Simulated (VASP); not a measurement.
Consider the following.

```yaml
crystal:
  lattice:
    - [0.00000, 3.37382, 3.37382]
    - [3.37382, 0.00000, 3.37382]
    - [3.37382, 3.37382, 0.00000]
  atoms:
    - { symbol: Sr, position: [0.00000, 0.00000, 0.00000] }
    - { symbol: Te, position: [0.50000, 0.50000, 0.50000] }
```

Computed with G0W0 on PBE orbitals, VASP's PBE PAW potentials (set 64) (plane waves; VASP). Run with PREC = Normal, 500 eV cut-off, 4×4×4 Γ-centred mesh, Gaussian smearing of 0.010 eV, potentials Sr_sv_GW Te_GW.

The mesh is coarse and the basis finite, so the quasiparticle values are not converged.

NBANDS = 160, ENCUTGW = 200 eV, NOMEGA = 64. The PBE levels (eV) that the step starts from are:

```csv
state,KS energy,filling
"k1 (0.00, 0.00, 0.00), band 5",-6.59,2
"k1 (0.00, 0.00, 0.00), band 6",3.26,2
"k1 (0.00, 0.00, 0.00), band 7",3.26,2
"k1 (0.00, 0.00, 0.00), band 8",3.26,2
"k1 (0.00, 0.00, 0.00), band 9",5.95,0
"k1 (0.00, 0.00, 0.00), band 10",6.58,0
"k1 (0.00, 0.00, 0.00), band 11",6.58,0
"k1 (0.00, 0.00, 0.00), band 12",6.58,0
"k5 (0.50, 0.25, 0.00), band 5",-6.10,2
"k5 (0.50, 0.25, 0.00), band 6",1.14,2
"k5 (0.50, 0.25, 0.00), band 7",1.99,2
"k5 (0.50, 0.25, 0.00), band 8",2.39,2
"k5 (0.50, 0.25, 0.00), band 9",6.22,0
"k5 (0.50, 0.25, 0.00), band 10",8.45,0
"k5 (0.50, 0.25, 0.00), band 11",8.56,0
"k5 (0.50, 0.25, 0.00), band 12",8.74,0
"k6 (-0.25, 0.25, 0.00), band 5",-6.11,2
"k6 (-0.25, 0.25, 0.00), band 6",1.07,2
"k6 (-0.25, 0.25, 0.00), band 7",2.12,2
"k6 (-0.25, 0.25, 0.00), band 8",2.29,2
"k6 (-0.25, 0.25, 0.00), band 9",7.50,0
"k6 (-0.25, 0.25, 0.00), band 10",7.74,0
"k6 (-0.25, 0.25, 0.00), band 11",7.75,0
"k6 (-0.25, 0.25, 0.00), band 12",8.12,0
```

Problem. Give the quasiparticle energies and renormalisation factors Z.

Solution. 
| state | QP energy (eV) | Z |
|---|---|---|
| k1 (0.00, 0.00, 0.00), band 5 | -7.40 | 0.69 |
| k1 (0.00, 0.00, 0.00), band 6 | 2.44 | 0.76 |
| k1 (0.00, 0.00, 0.00), band 7 | 2.44 | 0.76 |
| k1 (0.00, 0.00, 0.00), band 8 | 2.44 | 0.76 |
| k1 (0.00, 0.00, 0.00), band 9 | 6.31 | 0.79 |
| k1 (0.00, 0.00, 0.00), band 10 | 7.12 | 0.77 |
| k1 (0.00, 0.00, 0.00), band 11 | 7.12 | 0.77 |
| k1 (0.00, 0.00, 0.00), band 12 | 7.12 | 0.77 |
| k5 (0.50, 0.25, 0.00), band 5 | -6.85 | 0.71 |
| k5 (0.50, 0.25, 0.00), band 6 | 0.19 | 0.74 |
| k5 (0.50, 0.25, 0.00), band 7 | 1.11 | 0.75 |
| k5 (0.50, 0.25, 0.00), band 8 | 1.54 | 0.75 |
| k5 (0.50, 0.25, 0.00), band 9 | 6.61 | 0.77 |
| k5 (0.50, 0.25, 0.00), band 10 | 9.04 | 0.76 |
| k5 (0.50, 0.25, 0.00), band 11 | 9.05 | 0.76 |
| k5 (0.50, 0.25, 0.00), band 12 | 9.57 | 0.75 |
| k6 (-0.25, 0.25, 0.00), band 5 | -6.87 | 0.71 |
| k6 (-0.25, 0.25, 0.00), band 6 | 0.15 | 0.74 |
| k6 (-0.25, 0.25, 0.00), band 7 | 1.23 | 0.75 |
| k6 (-0.25, 0.25, 0.00), band 8 | 1.46 | 0.75 |
| k6 (-0.25, 0.25, 0.00), band 9 | 7.98 | 0.76 |
| k6 (-0.25, 0.25, 0.00), band 10 | 8.41 | 0.76 |
| k6 (-0.25, 0.25, 0.00), band 11 | 8.43 | 0.77 |
| k6 (-0.25, 0.25, 0.00), band 12 | 8.57 | 0.76 |
On the mesh the gap opens from 1.80 to 2.93 eV.

The compound is SrTe in the rock salt structure. This cell is one point of a volume scan, at 1.04 of the reference volume.
